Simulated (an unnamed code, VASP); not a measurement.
# TiGe: VASP beside the unnamed code

Wanted: the spread between two codes on one cell, functional and k mesh. The cell is generated by rule, not measured, and may not be a known phase. The cell is taken from a series of runs on this material, whose earlier steps may have relaxed, scaled, displaced or heated it; both programs get it as it stands.

Calculated with the unnamed code; plane waves, with VASP 6.6.1 beside it; PBE.

The structure was built from a prototype and need not be the compound's stable phase.

**1. The structure**

It takes space group Fm-3m (No. 225, cubic). Conventional cell: a = 5.194 Å, b = 5.194 Å, c = 5.194 Å, α = 90.00°, β = 90.00°, γ = 90.00°. Ti has 6 Ge at 2.60 Å nearest. Nearest to Ge lie 6 Ti at 2.60 Å. Farther neighbours are not listed.

As a file:

```cif
data_structure
_symmetry_space_group_name_H-M 'P 1'
_symmetry_Int_Tables_number 1
_cell_length_a 3.6724
_cell_length_b 3.6724
_cell_length_c 3.6724
_cell_angle_alpha 60.000
_cell_angle_beta 60.000
_cell_angle_gamma 60.000
_cell_volume 35.02
loop_
_atom_site_label
_atom_site_type_symbol
_atom_site_fract_x
_atom_site_fract_y
_atom_site_fract_z
_atom_site_occupancy
Ti1 Ti 0.00000 0.00000 0.00000 1
Ge2 Ge 0.50000 0.50000 0.50000 1
```

**2. VASP: zone-centre phonons, PBE**

Second derivatives magnify differences that forces hide, and they need a tight electronic threshold.

Lines of VASP's logs that name or quote its potential files are left out.

INCAR reads:

```
SYSTEM = TiGe
PREC = Accurate
ENCUT = 500
EDIFF = 1E-08
NELM = 120
ISMEAR = 1
SIGMA = 0.15
LREAL = .FALSE.
ALGO = Normal
GGA = PE
NBANDS = 19
LASPH = .TRUE.
LORBIT = 11
LWAVE = .FALSE.
LCHARG = .FALSE.
ISIF = 2
IBRION = 8
GGA_COMPAT = .FALSE.
KPAR = 2
```

POSCAR reads:

```
TiGe
1.0
    0.0000000000      2.5967582877      2.5967582877
    2.5967582877      0.0000000000      2.5967582877
    2.5967582877      2.5967582877      0.0000000000
Ti Ge
1 1
Direct
    0.0000000000      0.0000000000      0.0000000000
    0.5000000000      0.5000000000      0.5000000000
```

KPOINTS reads:

```
Automatic mesh
0
Gamma
12 12 12
0 0 0
```

Potentials, in the order of the species: Ti_sv and Ge_d (PBE family, release 64).

Launch:

```sh
> mpirun -np 2 vasp_std
```

Numbers of over 12 decimals in the logs are rounded to 6 here.

The program printed:

```text
[banner, memory and clock lines left out]
running    2 mpi-ranks, on    1 nodes
 distrk:  each k-point on    1 cores,    2 groups
 distr:  one band on    1 cores,    1 groups

 POSCAR found type information on POSCAR TiGe
 POSCAR found :  2 types and       2 ions
 LDA part: xc-table for (Slater+PW92), standard interpolation
 POSCAR, INCAR and KPOINTS ok, starting setup
 FFT: planning ... GRIDC
 FFT: planning ... GRID_SOFT
 FFT: planning ... GRID
 WAVECAR not read
 entering main loop
       N       E                     dE             d eps       ncg     rms          rms(c)
DAV:   1     0.206725559428E+03    0.20673E+03   -0.13215E+04  2882   0.307E+03
DAV:   2     0.841868585485E+01   -0.19831E+03   -0.19416E+03  2745   0.553E+02
DAV:   3    -0.145237960567E+02   -0.22942E+02   -0.22642E+02  3047   0.145E+02
DAV:   4    -0.156610478231E+02   -0.11373E+01   -0.11314E+01  4030   0.301E+01
DAV:   5    -0.156834977991E+02   -0.22450E-01   -0.22447E-01  3254   0.361E+00    0.112E+01
DAV:   6    -0.135322653205E+02    0.21512E+01   -0.13203E+01  3090   0.340E+01    0.422E+00
DAV:   7    -0.133107780769E+02    0.22149E+00   -0.23589E+00  3108   0.161E+01    0.235E+00
DAV:   8    -0.133262282765E+02   -0.15450E-01   -0.37600E-01  3178   0.646E+00    0.136E+00
DAV:   9    -0.132956280659E+02    0.30600E-01   -0.11981E-01  2974   0.357E+00    0.204E-01
DAV:  10    -0.132963218376E+02   -0.69377E-03   -0.51432E-03  3638   0.899E-01    0.603E-02
DAV:  11    -0.132963208902E+02    0.94733E-06   -0.34928E-04  3563   0.214E-01    0.616E-02
DAV:  12    -0.132962925121E+02    0.28378E-04   -0.82823E-05  3112   0.805E-02    0.946E-03
DAV:  13    -0.132962918557E+02    0.65641E-06   -0.42499E-06  3857   0.168E-02    0.431E-03
DAV:  14    -0.132962920631E+02   -0.20740E-06   -0.32169E-07  3752   0.535E-03    0.736E-04
DAV:  15    -0.132962919584E+02    0.10470E-06   -0.10651E-07  3538   0.256E-03    0.528E-04
DAV:  16    -0.132962919672E+02   -0.87566E-08   -0.81486E-09  1691   0.927E-04
   1 F= -.13296292E+02 E0= -.13296560E+02  d E =0.805365E-03
 Linear response reoptimize wavefunctions to high precision
DAV:   1    -0.132962919731E+02   -0.58817E-08   -0.17021E-09  2197   0.326E-04
DAV:   2    -0.132962919731E+02    0.36380E-11   -0.12233E-10  1512   0.124E-04
 Linear response DOF=           2
 Linear response progress:
  Degree of freedom:   1/  2
       N       E                     dE             d eps       ncg     rms          rms(c)
RMM:   1    -0.729225888426E+00   -0.72923E+00    0.95025E+00  6688   0.108E+02
RMM:   2    -0.687459229552E+00    0.41767E-01   -0.40676E-01 12159   0.493E+00    0.192E-01
RMM:   3    -0.686346554349E+00    0.11127E-02   -0.30854E-02 13033   0.140E+00    0.936E-02
RMM:   4    -0.686021464288E+00    0.32509E-03   -0.76483E-03 14106   0.488E-01    0.308E-02
RMM:   5    -0.686766721065E+00   -0.74526E-03   -0.18508E-03 14371   0.199E-01    0.234E-02
RMM:   6    -0.687549533961E+00   -0.78281E-03   -0.49766E-04 14566   0.961E-02    0.773E-03
RMM:   7    -0.687651989180E+00   -0.10246E-03   -0.12674E-04 14413   0.465E-02    0.423E-03
RMM:   8    -0.687727839309E+00   -0.75850E-04   -0.45433E-05 14836   0.240E-02    0.290E-03
RMM:   9    -0.687771026703E+00   -0.43187E-04   -0.23094E-05 14982   0.132E-02    0.209E-03
RMM:  10    -0.687877283831E+00   -0.10626E-03   -0.16475E-05 14112   0.847E-03    0.993E-04
RMM:  11    -0.687853237376E+00    0.24046E-04   -0.11571E-05 14851   0.512E-03    0.269E-04
RMM:  12    -0.687850465671E+00    0.27717E-05   -0.73883E-06 15081   0.330E-03    0.140E-04
RMM:  13    -0.687850461625E+00    0.40465E-08   -0.55304E-06 15335   0.236E-03    0.877E-05
RMM:  14    -0.687847599735E+00    0.28619E-05   -0.46746E-06 15004   0.180E-03    0.310E-05
RMM:  15    -0.687847738359E+00   -0.13862E-06   -0.34786E-06 15255   0.139E-03    0.362E-05
RMM:  16    -0.687847282260E+00    0.45610E-06   -0.30274E-06 15257   0.113E-03    0.551E-05
RMM:  17    -0.687847964773E+00   -0.68251E-06   -0.23086E-06 14992   0.934E-04    0.475E-05
RMM:  18    -0.687848413813E+00   -0.44904E-06   -0.18233E-06 15167   0.784E-04    0.435E-05
RMM:  19    -0.687848605237E+00   -0.19142E-06   -0.14238E-06 15197   0.667E-04    0.437E-05
RMM:  20    -0.687848971772E+00   -0.36653E-06   -0.11273E-06 14582   0.585E-04    0.377E-05
RMM:  21    -0.687849308818E+00   -0.33705E-06   -0.90996E-07 14490   0.516E-04    0.307E-05
RMM:  22    -0.687849318113E+00   -0.92951E-08   -0.71702E-07 14928   0.449E-04    0.322E-05
RMM:  23    -0.687849494715E+00   -0.17660E-06   -0.58490E-07 14033   0.404E-04    0.290E-05
RMM:  24    -0.687849505123E+00   -0.10407E-07   -0.46373E-07 14151   0.360E-04    0.294E-05
 first order change of Fermi-energy   0.63331E-03
 force on displaced ion       1 direction 1 :  -8.799   0.000   0.000
 Linear response progress:
  Degree of freedom:   2/  2
       N       E                     dE             d eps       ncg     rms          rms(c)
RMM:   1    -0.185398127436E+00   -0.18540E+00    0.99758E+00  7364   0.556E+01
RMM:   2    -0.193091543748E+00   -0.76934E-02   -0.13290E-02 12084   0.959E-01    0.675E-02
RMM:   3    -0.193461705438E+00   -0.37016E-03   -0.12373E-03 13122   0.300E-01    0.410E-02
RMM:   4    -0.193947914117E+00   -0.48621E-03   -0.18377E-04 13860   0.109E-01    0.506E-03
RMM:   5    -0.193926788380E+00    0.21126E-04   -0.44209E-05 14369   0.427E-02    0.300E-03
RMM:   6    -0.193942759621E+00   -0.15971E-04   -0.13251E-05 14830   0.203E-02    0.166E-03
RMM:   7    -0.193933790540E+00    0.89691E-05   -0.43768E-06 14771   0.108E-02    0.677E-04
RMM:   8    -0.193931773722E+00    0.20168E-05   -0.11793E-06 14967   0.610E-03    0.178E-04
RMM:   9    -0.193933852079E+00   -0.20784E-05   -0.22987E-06 15454   0.342E-03    0.123E-04
RMM:  10    -0.193933303092E+00    0.54899E-06   -0.35128E-06 15374   0.200E-03    0.650E-05
RMM:  11    -0.193933671578E+00   -0.36849E-06   -0.28245E-06 15463   0.119E-03    0.169E-05
RMM:  12    -0.193933690027E+00   -0.18449E-07   -0.20404E-06 15884   0.736E-04    0.225E-05
RMM:  13    -0.193933676020E+00    0.14006E-07   -0.16660E-06 15770   0.475E-04    0.129E-05
RMM:  14    -0.193933674014E+00    0.20061E-08   -0.13790E-06 15830   0.321E-04    0.155E-06
[...]
RMM:  19    -0.193933662180E+00    0.68209E-08   -0.49086E-07 15651   0.816E-05    0.515E-06
RMM:  20    -0.193933654760E+00    0.74201E-08   -0.39828E-07 15218   0.716E-05    0.189E-06
RMM:  21    -0.193933650760E+00    0.39992E-08   -0.31912E-07 15595   0.622E-05    0.150E-06
RMM:  22    -0.193933645600E+00    0.51608E-08   -0.25597E-07 15462   0.565E-05    0.195E-06
RMM:  23    -0.193933637895E+00    0.77045E-08   -0.20408E-07 15268   0.534E-05    0.360E-06
RMM:  24    -0.193933638732E+00   -0.83673E-09   -0.16317E-07 14323   0.488E-05    0.192E-06
RMM:  25    -0.193933637680E+00    0.10518E-08   -0.12494E-07 12292   0.462E-05    0.192E-06
RMM:  26    -0.193933640390E+00   -0.27098E-08   -0.98312E-08 14327   0.453E-05    0.281E-07
 first order change of Fermi-energy   0.80389E-03
 force on displaced ion       2 direction 1 :  -8.814   0.000   0.000
 Linear response finished
```

Parts of OUTCAR (step 2):

```text
ion  position               nearest neighbor table
   1  0.000  0.000  0.000-   2 2.60   2 2.60   2 2.60   2 2.60   2 2.60   2 2.60
   2  0.500  0.500  0.500-   1 2.60   1 2.60   1 2.60   1 2.60   1 2.60   1 2.60

  LATTYP: Found a face centered cubic cell.
 ALAT       =     5.1935165754

 Subroutine GETGRP returns: Found 48 space group operations
 (whereof 48 operations were pure point group operations)

The static configuration has the point symmetry O_h .

 Found     72 irreducible k-points:

   k-points           NKPTS =     72   k-points in BZ     NKDIM =     72   number of bands    NBANDS=     19

   dimension x,y,z NGX =    28 NGY =   28 NGZ =   28
   dimension x,y,z NGXF=    56 NGYF=   56 NGZF=   56

   ENCUT  =  500.0 eV  36.75 Ry    6.06 a.u.   6.70  6.70  6.70*2*pi/ulx,y,z

   NELECT =      26.0000    total number of electrons

 k-points in reciprocal lattice and weights: Automatic mesh
   0.00000000  0.00000000  0.00000000       0.001
   0.08333333  0.00000000  0.00000000       0.005
   0.16666667  0.00000000  0.00000000       0.005
   0.25000000  0.00000000  0.00000000       0.005
   0.33333333  0.00000000  0.00000000       0.005
   0.41666667  0.00000000  0.00000000       0.005
   0.50000000  0.00000000  0.00000000       0.002
   0.08333333  0.08333333  0.00000000       0.003
   0.16666667  0.08333333  0.00000000       0.014
[...]
-0.33333333  0.50000000  0.16666667       0.007
  -0.25000000  0.50000000  0.25000000       0.003

 average (electrostatic) potential at core
       1 -73.5852       2 -70.8872

  Total        0.0061444      0.0061444      0.0061444      0.0000000      0.0000000      0.0000000
  in kB        0.2811051      0.2811051      0.2811051      0.0000000      0.0000000      0.0000000
  external PRESSURE =       0.2811051 kB  Pullay stress =       0.0000000 kB

  energy-cutoff  :      500.00
  volume of cell :       35.02
      direct lattice vectors                 reciprocal lattice vectors
     0.000000000  2.596758288  2.596758288    -0.192547763  0.192547763  0.192547763
     2.596758288  0.000000000  2.596758288     0.192547763 -0.192547763  0.192547763
     2.596758288  2.596758288  0.000000000     0.192547763  0.192547763 -0.192547763

 POSITION                                       TOTAL-FORCE (eV/Angst)
 -----------------------------------------------------------------------------------
      0.00000      0.00000      0.00000        -0.000000      0.000000     -0.000000
      2.59676      2.59676      2.59676         0.000000     -0.000000      0.000000
 -----------------------------------------------------------------------------------
    total drift:                                0.000000      0.000000      0.000000

 Eigenvectors and eigenvalues of the dynamical matrix
 ----------------------------------------------------

   1 f  =    8.636187 THz    54.262764 2PiTHz  288.072192 cm-1    35.716384 meV
             X         Y         Z           dx          dy          dz
      0.000000  0.000000  0.000000     0.776031   -0.000000    0.000000
      2.596758  2.596758  2.596758    -0.630695    0.000000    0.000000

   2 f  =    8.636187 THz    54.262764 2PiTHz  288.072192 cm-1    35.716384 meV
             X         Y         Z           dx          dy          dz
      0.000000  0.000000  0.000000    -0.000000   -0.548737   -0.548737
      2.596758  2.596758  2.596758     0.000000    0.445969    0.445969

   3 f  =    8.636187 THz    54.262764 2PiTHz  288.072192 cm-1    35.716384 meV
             X         Y         Z           dx          dy          dz
      0.000000  0.000000  0.000000    -0.000000   -0.548737    0.548737
      2.596758  2.596758  2.596758     0.000000    0.445969   -0.445969

   4 f/i=    0.003518 THz     0.022104 2PiTHz    0.117348 cm-1     0.014549 meV
             X         Y         Z           dx          dy          dz
      0.000000  0.000000  0.000000     0.191271    0.560335   -0.217294
      2.596758  2.596758  2.596758     0.235348    0.689457   -0.267366

   5 f/i=    0.003518 THz     0.022104 2PiTHz    0.117348 cm-1     0.014549 meV
             X         Y         Z           dx          dy          dz
      0.000000  0.000000  0.000000    -0.589158    0.129792   -0.183909
      2.596758  2.596758  2.596758    -0.724923    0.159701   -0.226288

   6 f/i=    0.003518 THz     0.022104 2PiTHz    0.117348 cm-1     0.014549 meV
             X         Y         Z           dx          dy          dz
      0.000000  0.000000  0.000000     0.118674   -0.258757   -0.562794
      2.596758  2.596758  2.596758     0.146022   -0.318385   -0.692483

 ELASTIC MODULI CONTR FROM IONIC RELAXATION (kBar)
 Direction    XX          YY          ZZ          XY          YZ          ZX
 --------------------------------------------------------------------------------
 XX           0.0000      0.0000      0.0000      0.0000      0.0000      0.0000
 YY           0.0000      0.0000      0.0000      0.0000      0.0000      0.0000
 ZZ           0.0000      0.0000      0.0000      0.0000      0.0000      0.0000
 XY           0.0000      0.0000      0.0000      0.0000      0.0000      0.0000
 YZ           0.0000      0.0000      0.0000      0.0000      0.0000      0.0000
 ZX           0.0000      0.0000      0.0000      0.0000      0.0000      0.0000
 --------------------------------------------------------------------------------
```

(Part 1 of 2 ends here.)

[Lines on the potential files, build, host, timing and source positions are cut from VASP's logs without a mark.]

[Logs are printed without paths, hosts, clocks, repeated set-up lines and the standing remarks that a program may print on its own settings, such as how far it seeks lower states.]

[Hosts, paths, dates, database ids (printed as entryN), source tags and the programs' standing remarks are cut or masked in the printed files.]

[VASP runs that did not converge can be left out without a line of their own.]
